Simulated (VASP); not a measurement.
Method: PBEsol GGA, VASP's PBE PAW potentials (set 64) (plane waves; VASP).

The input files of a VASP run:

### KPOINTS
```
K-points
0
gamma
  12 12 12
```

INCAR:
```
ALGO = Normal
EDIFF = 1E-7
EDIFFG = -0.01
ENCUT = 600
GGA = PS
IBRION = 2
ISIF = 3
ISMEAR = 1
LASPH = .TRUE.
LCHARG = .FALSE.
LMAXMIX = 4
LREAL = .FALSE.
LWAVE = .FALSE.
NELM = 100
NSW = 40
PREC = Accurate
PSTRESS = 300
SIGMA = 0.1
SYSTEM = ZrC
```

POSCAR:
```
ZrC
1
    0.0000000000     2.2562990248     2.2562990248
    2.2562990248     0.0000000000     2.2562990248
    2.2562990248     2.2562990248     0.0000000000
Zr C
1 1
Direct
  0.0000000000   0.0000000000   0.0000000000
  0.5000000000   0.5000000000   0.5000000000
```

POTCAR, in this order: Zr_sv C (PBE.64 set). Program: vasp_std.

Question: Estimate the energy per atom (σ→0), band gap (on the k-mesh).

Answer: 
```json
{
  "energy per atom (σ→0)": "-10.177 eV/atom",
  "band gap (on the k-mesh)": "none (metal, semimetal or under 0.01 eV)"
}
```

### OSZICAR
```
...
DAV:   8    -0.203572373001E+02    0.60414E-02   -0.97832E-02  1900   0.292E+00    0.146E+00
DAV:   9    -0.203541306002E+02    0.31067E-02   -0.23991E-02  2052   0.999E-01    0.505E-01
DAV:  10    -0.203542127085E+02   -0.82108E-04   -0.18006E-03  1972   0.536E-01    0.329E-01
DAV:  11    -0.203540931383E+02    0.11957E-03   -0.43579E-04  1996   0.169E-01    0.169E-02
DAV:  12    -0.203540907025E+02    0.24359E-05   -0.68632E-06  2340   0.317E-02    0.861E-03
DAV:  13    -0.203540905441E+02    0.15838E-06   -0.14828E-07  1688   0.372E-03    0.157E-03
DAV:  14    -0.203540905370E+02    0.70661E-08   -0.32254E-08  1048   0.140E-03
   1 F= -.16052484E+02 E0= -.16052294E+02  d E =-.160525E+02
```

The compound is ZrC in the rock salt structure. It was relaxed first under an external pressure of 30 GPa. F and E0 in the last line of OSZICAR include the pressure–volume term; the energy per atom doesn't.
